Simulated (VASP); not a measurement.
# TlCdBr3 (perovskite type (invented)) in VASP: notebook

TlCdBr3 (perovskite type (invented)) is run at these levels: PBE; tasks: single point.

Everything below comes from runs of VASP 6.6.1. Logs are shortened: lines on timing, memory, paths and dates and some standing lists are left out, and cuts for length are marked.

### 1 The cell of the first run

It takes space group Pm-3m (No. 221, cubic). The conventional cell has a = 5.507 Å, b = 5.507 Å, c = 5.507 Å, α = 90.00°, β = 90.00°, γ = 90.00°. Within 5.1 Å of Tl (site symmetry m-3m) lie 12 Br at 3.89 Å and 8 Cd at 4.77 Å. Within 3.6 Å of Cd (site symmetry m-3m) lie 6 Br at 2.75 Å. Br (site symmetry 4/mmm) has 2 Cd at 2.75 Å within 3.6 Å.

### 2 Single point, PBE (strain hydro of -0.005)

The input, INCAR:

```
ALGO = Normal ; EDIFF = 1E-6
ENCUT = 520 ; GGA = PE
ISIF = 2 ; ISMEAR = 0
LASPH = True ; LCHARG = False
LREAL = False ; LWAVE = False
NBANDS = 31 ; NELM = 100
PREC = Accurate ; SIGMA = 0.01
```

The input, KPOINTS:

```
k-points
0
Gamma
  4 4 4
```

The input, POSCAR:

```
TlCdBr3
1.0
    5.5065256451      0.0000000000      0.0000000000
    0.0000000000      5.5065256451      0.0000000000
    0.0000000000      0.0000000000      5.5065256451
Tl Cd Br
1 1 3
Direct
    0.0000000000      0.0000000000      0.0000000000
    0.5000000000      0.5000000000      0.5000000000
    0.5000000000      0.5000000000      0.0000000000
    0.5000000000      0.0000000000      0.5000000000
    0.0000000000      0.5000000000      0.5000000000
```

Potentials or basis: VASP PAW PBE potentials, release 64 (Tl_d, Cd, Br).

Command:

```console
> cat potpaw_PBE.64/Tl_d/POTCAR potpaw_PBE.64/Cd/POTCAR potpaw_PBE.64/Br/POTCAR > POTCAR
> mpirun -np 1 vasp_std > vasp.out
```

OUTCAR:

```text
EDIFF = 1E-6
   ENCUT = 520
   GGA = PE
   ISIF = 2
   ISMEAR = 0
   LASPH = True
   LREAL = False
   NELM = 100
   PREC = Accurate

 ion  position               nearest neighbor table
   1  0.000  0.000  0.000-
   2  0.500  0.500  0.500-   3 2.75   4 2.75   5 2.75   3 2.75   4 2.75   5 2.75
   3  0.500  0.500  0.000-   2 2.75   2 2.75
   4  0.500  0.000  0.500-   2 2.75   2 2.75
   5  0.000  0.500  0.500-   2 2.75   2 2.75

  LATTYP: Found a simple cubic cell.
 ALAT       =     5.5065256451

  Lattice vectors:

 A1 = (   5.5065256451,   0.0000000000,   0.0000000000)
 A2 = (   0.0000000000,   5.5065256451,   0.0000000000)
 A3 = (   0.0000000000,   0.0000000000,   5.5065256451)

Analysis of symmetry for initial positions (statically):
=====================================================================
 Subroutine PRICEL returns:
 Original cell was already a primitive cell.

 Routine SETGRP: Setting up the symmetry group for a
 simple cubic supercell.

 Subroutine GETGRP returns: Found 48 space group operations
 (whereof 48 operations were pure point group operations)
 out of a pool of 48 trial point group operations.

The static configuration has the point symmetry O_h .

Analysis of symmetry for dynamics (positions and initial velocities):
=====================================================================
 Subroutine PRICEL returns:
 Original cell was already a primitive cell.

 Routine SETGRP: Setting up the symmetry group for a
 simple cubic supercell.

 Subroutine GETGRP returns: Found 48 space group operations
 (whereof 48 operations were pure point group operations)
 out of a pool of 48 trial point group operations.

The dynamic configuration has the point symmetry O_h .

 Subroutine INISYM returns: Found 48 space group operations
 (whereof 48 operations are pure point group operations),
 and found     1 'primitive' translations

----------------------------------------------------------------------------------------

                                     Primitive cell

  volume of cell :     166.9679

  direct lattice vectors                    reciprocal lattice vectors
     5.506525645  0.000000000  0.000000000     0.181602714  0.000000000  0.000000000
     0.000000000  5.506525645  0.000000000     0.000000000  0.181602714  0.000000000
     0.000000000  0.000000000  5.506525645     0.000000000  0.000000000  0.181602714

  length of vectors
     5.506525645  5.506525645  5.506525645     0.181602714  0.181602714  0.181602714

  position of ions in fractional coordinates (direct lattice)
     0.000000000  0.000000000  0.000000000
     0.500000000  0.500000000  0.500000000
     0.500000000  0.500000000  0.000000000
     0.500000000  0.000000000  0.500000000
     0.000000000  0.500000000  0.500000000

  ion indices of the primitive-cell ions
   primitive index   ion index
                 1           1
                 2           2
                 3           3
                 4           4
                 5           5

----------------------------------------------------------------------------------------

 KPOINTS: k-points

Automatic generation of k-mesh.
 Grid dimensions read from file:
 generate k-points for:    4    4    4

 Generating k-lattice:

  Cartesian coordinates                     Fractional coordinates (reciprocal lattice)
     0.045400678  0.000000000  0.000000000     0.250000000  0.000000000  0.000000000
     0.000000000  0.045400678  0.000000000     0.000000000  0.250000000  0.000000000
     0.000000000  0.000000000  0.045400678     0.000000000  0.000000000  0.250000000

  Length of vectors
     0.045400678  0.045400678  0.045400678

  Shift w.r.t. Gamma in fractional coordinates (k-lattice)
     0.000000000  0.000000000  0.000000000

 Subroutine IBZKPT returns following result:
 ===========================================

 Found     10 irreducible k-points:

 Following reciprocal coordinates:
            Coordinates               Weight
  0.000000  0.000000  0.000000      1.000000
  0.250000  0.000000  0.000000      6.000000
  0.500000  0.000000  0.000000      3.000000
  0.250000  0.250000  0.000000     12.000000
  0.500000  0.250000  0.000000     12.000000
  0.500000  0.500000  0.000000      3.000000
  0.250000  0.250000  0.250000      8.000000
  0.500000  0.250000  0.250000     12.000000
  0.500000  0.500000  0.250000      6.000000
  0.500000  0.500000  0.500000      1.000000
   k-points           NKPTS =     10   k-points in BZ     NKDIM =     10   number of bands    NBANDS=     31
   number of dos      NEDOS =    301   number of ions     NIONS =      5
   total plane-waves  NPLWV =  74088
   dimension x,y,z NGX =    42 NGY =   42 NGZ =   42
   dimension x,y,z NGXF=    84 NGYF=   84 NGZF=   84
   ions per type =               1   1   3
   NGX,Y,Z   is equivalent  to a cutoff of  12.68, 12.68, 12.68 a.u.
   NGXF,Y,Z  is equivalent  to a cutoff of  25.36, 25.36, 25.36 a.u.
 SYSTEM =  unknown system
   PREC   = accura    normal or accurate (medium, high low for compatibility)
   ISTART =      0    job   : 0-new  1-cont  2-samecut
   ICHARG =      2    charge: 1-file 2-atom 10-const
   ISPIN  =      1    spin polarized calculation?
   LNONCOLLINEAR =      F non collinear calculations
   LSORBIT =      F    spin-orbit coupling
   LASPH  =      T    aspherical Exc in radial PAW
   ENCUT  =  520.0 eV  38.22 Ry    6.18 a.u.  10.24 10.24 10.24*2*pi/ulx,y,z
   NELM   =    100;   NELMIN=  2; NELMDL= -5     # of ELM steps
   EDIFF  = 0.1E-05   stopping-criterion for ELM
   LREAL  =      F    real-space projection
   EDIFFG = 0.1E-04   stopping-criterion for IOM
   NSW    =      0    number of steps for IOM
   IBRION =     -1    ionic relax: 0-MD 1-quasi-New 2-CG
   NFREE  =      0    steps in history (QN), initial steepest desc. (CG)
   ISIF   =      2    stress and relaxation
   ISYM   =      2    0-nonsym 1-usesym 2-fastsym
   POTIM  = 0.5000    time-step for ionic-motion
   TEBEG  =    0.0;   TEEND  =   0.0 temperature during run
   PSTRESS=    0.0 pullay stress
   NELECT =      46.0000    total number of electrons
   NUPDOWN=      -1.0000    fix difference up-down
   EMIN   =  10.00;   EMAX   =-10.00  energy-range for DOS
   EFERMI =   0.00;   METHOD = LEGACY
   ISMEAR =     0;   SIGMA  =   0.01  broadening in eV -4-tet -1-fermi 0-gaus
   EFERMI_NEDOS =   21; number of points for ismear=-14 and -15
   IALGO  =     38    algorithm
   IMIX   =      4    mixing-type and parameters
     AMIX     =   0.40;   BMIX     =  1.00
     AMIX_MAG =   1.60;   BMIX_MAG =  1.00
  volume/ion in A,a.u.               =      33.39       225.35
  Fermi-wavevector in a.u.,A,eV,Ry     =   1.065246  2.013022 15.439188  1.134748
  Thomas-Fermi vector in A             =   2.200791
   LORBIT       =      0    0 simple, 1 ext, 2 COOP (PROOUT), +10 PAW based schemes
   GGA     = PE    functional components
   LHFCALC =     F    Hartree Fock is set to
   AEXX    =    0.0000 exact exchange contribution
   IVDW    =     0    specifies the selected vdW correction
   LEPSILON=     F    determine dielectric tensor
   LRPA    =     F    only Hartree local field effects (RPA)
 non-spin polarized calculation
 Gauss-broadening in eV      SIGMA  =   0.01
  energy-cutoff  :      520.00
  volume of cell :      166.97
 maximum number of plane-waves:      4632
 NGX is ok and might be reduce to    42
   NGX = 21   NGY = 21   NGZ = 21

 number of electron      46.0000016 magnetization

 Free energy of the ion-electron system (eV)
  ---------------------------------------------------
  ext. energy  EPLUGINS =         0.00000000
  ---------------------------------------------------
  free energy    TOTEN  =       -11.89478490 eV

  energy without entropy =      -11.89478490  energy(sigma->0) =      -11.89478490

 E-fermi :   0.2137     XC(G=0):  -8.2986

 val. band max:        0.1134483493   @ k =   0.5000   0.5000   0.5000
 cond. band min:       0.9411622431   @ k =   0.0000   0.0000   0.0000
 fundamental gap:      0.8277138938
 Fermi energy:         0.2136998055

 k-point     1 :       0.0000    0.0000    0.0000
  band No.  band energies     occupation
      1     -13.4343      2.00000
      2     -12.9264      2.00000
      3     -12.9264      2.00000
      4      -9.7508      2.00000
      5      -9.7508      2.00000
      6      -9.7500      2.00000
[... 23 lines left out ...]
     30       8.1061      0.00000
     31       8.1094      0.00000

 k-point     2 :       0.2500    0.0000    0.0000
  band No.  band energies     occupation
      1     -13.3603      2.00000
      2     -12.9547      2.00000
      3     -12.9237      2.00000
      4      -9.7535      2.00000
      5      -9.7517      2.00000
      6      -9.7517      2.00000
[... 23 lines left out ...]
     30       8.3270      0.00000
     31       8.8177      0.00000

 k-point     3 :       0.5000    0.0000    0.0000
  band No.  band energies     occupation
      1     -13.2660      2.00000
      2     -13.0022      2.00000
      3     -12.9209      2.00000
      4      -9.7562      2.00000
      5      -9.7534      2.00000
      6      -9.7534      2.00000
[... 23 lines left out ...]
     30       8.9139      0.00000
     31       9.1676      0.00000

 k-point     4 :       0.2500    0.2500    0.0000
  band No.  band energies     occupation
      1     -13.2888      2.00000
      2     -12.9595      2.00000
      3     -12.9400      2.00000
      4      -9.7538      2.00000
      5      -9.7517      2.00000
      6      -9.7516      2.00000
[... 159 lines left out ...]
     30       8.2653      0.00000
     31       9.4744      0.00000

 k-point     9 :       0.5000    0.5000    0.2500
  band No.  band energies     occupation
      1     -13.0443      2.00000
      2     -12.9906      2.00000
      3     -12.9906      2.00000
      4      -9.7500      2.00000
      5      -9.7487      2.00000
      6      -9.7487      2.00000
[... 23 lines left out ...]
     30       7.7495      0.00000
     31      10.1816      0.00000

 k-point    10 :       0.5000    0.5000    0.5000
  band No.  band energies     occupation
      1     -12.9889      2.00000
      2     -12.9889      2.00000
      3     -12.9889      2.00000
      4      -9.7469      2.00000
      5      -9.7469      2.00000
      6      -9.7443      2.00000
[... 23 lines left out ...]
     30       7.3204      0.00000
     31       9.7219      0.00000

------------------------ aborting loop because EDIFF is reached ----------------------------------------

  FORCE on cell =-STRESS in cart. coord.  units (eV):
  Direction    XX          YY          ZZ          XY          YZ          ZX
  --------------------------------------------------------------------------------------
  -------------------------------------------------------------------------------------
  Total        0.5324213      0.5324213      0.5324213     -0.0000000     -0.0000000      0.0000000
  in kB        5.1089660      5.1089660      5.1089660     -0.0000000     -0.0000000      0.0000000
  external PRESSURE =       5.1089660 kB  Pullay stress =       0.0000000 kB

 VOLUME and BASIS-vectors are now :
 -----------------------------------------------------------------------------
  energy-cutoff  :      520.00
  volume of cell :      166.97
      direct lattice vectors                 reciprocal lattice vectors
     5.506525645  0.000000000  0.000000000     0.181602714  0.000000000  0.000000000
     0.000000000  5.506525645  0.000000000     0.000000000  0.181602714  0.000000000
     0.000000000  0.000000000  5.506525645     0.000000000  0.000000000  0.181602714

 POSITION                                       TOTAL-FORCE (eV/Angst)
 -----------------------------------------------------------------------------------
      0.00000      0.00000      0.00000         0.000000      0.000000      0.000000
      2.75326      2.75326      2.75326         0.000000      0.000000      0.000000
      2.75326      2.75326      0.00000         0.000000      0.000000      0.000000
      2.75326      0.00000      2.75326         0.000000      0.000000      0.000000
      0.00000      2.75326      2.75326         0.000000      0.000000      0.000000
 -----------------------------------------------------------------------------------
    total drift:                                0.000000     -0.000000     -0.000000

  FREE ENERGIE OF THE ION-ELECTRON SYSTEM (eV)
  ---------------------------------------------------
  free  energy   TOTEN  =       -11.8947849047 eV

  energy  without entropy=      -11.8947849047  energy(sigma->0) =      -11.89478490
```

It took 42 s on 1 thread of Intel Xeon Platinum 8375C at 2.90GHz (Ice Lake), shared host; peak memory 0.28 GiB.

Results:

| Quantity | Value |
| --- | --- |
| Free energy | -11.8948 eV |
| Pressure | 0.5 GPa |
| Band gap on the k mesh | 0.83 eV, indirect (least direct gap 1.42 eV) |

Caveat: the cell differs from its parent crystal (strain hydro of -0.005); spin-orbit coupling is left out, which moves the levels of the heavy elements. A k mesh can miss the band edges.

### 3 Single point, PBE (strain trig of -0.005)

The input, INCAR:

```
PREC = Accurate
ENCUT = 520
EDIFF = 1E-6
ISMEAR = 0
SIGMA = 0.01
LREAL = F
LASPH = T
NELM = 100
ALGO = Normal
ISIF = 2
LWAVE = F
LCHARG = F
GGA = PE
NBANDS = 31
```

The input, KPOINTS:

```
regular mesh
0
Gamma
  4 4 4
```

Edit POSCAR of step 2 so:

```diff
@@ -2,5 +2,5 @@
 1.0
-    5.5065256451      0.0000000000      0.0000000000
-    0.0000000000      5.5065256451      0.0000000000
-    0.0000000000      0.0000000000      5.5065256451
+    5.5341966282     -0.0276709831     -0.0276709831
+   -0.0276709831      5.5341966282     -0.0276709831
+   -0.0276709831     -0.0276709831      5.5341966282
 Tl Cd Br
```

Potentials or basis: VASP PAW PBE potentials, release 64 (Tl_d, Cd, Br).

Command:

```console
> cat potpaw_PBE.64/Tl_d/POTCAR potpaw_PBE.64/Cd/POTCAR potpaw_PBE.64/Br/POTCAR > POTCAR
> mpirun -np 1 vasp_std > vasp.out
```

Run time: 59 s. Hardware: 1 thread of Intel Xeon Platinum 8375C at 2.90GHz (Ice Lake), shared host; peak memory 0.29 GiB.

It converged, with:

| Item | Value |
| --- | --- |
| Free energy | -11.8986 eV |
| Pressure | 0.1 GPa |
| Band gap on the k mesh | 0.78 eV, indirect (least direct gap 1.33 eV) |

Stress tensor (GPa, compression positive):
```
0.10 0.08 0.08
0.08 0.10 0.08
0.08 0.08 0.10
```

Levels at points of the mesh, in eV from the valence-band top:
| k point | band 21 | band 22 | band 23 | band 24 | band 25 | band 26 |
| --- | --- | --- | --- | --- | --- | --- |
| (0.00, 0.00, 0.00) | -0.57 | -0.57 | -0.55 | 0.78 | 5.22 | 5.22 |
| (0.50, 0.00, 0.00) | -0.74 | -0.58 | -0.51 | 3.36 | 3.63 | 4.62 |
| (0.50, 0.50, 0.00) | -0.83 | -0.05 | -0.01 | 4.05 | 4.35 | 4.40 |
| (0.50, 0.50, 0.50) | -0.01 | 0.00 | 0.00 | 5.13 | 5.13 | 5.18 |

Caveat: the cell differs from its parent crystal (strain trig of -0.005); spin-orbit coupling is left out, which moves the levels of the heavy elements. A k mesh can miss the band edges.
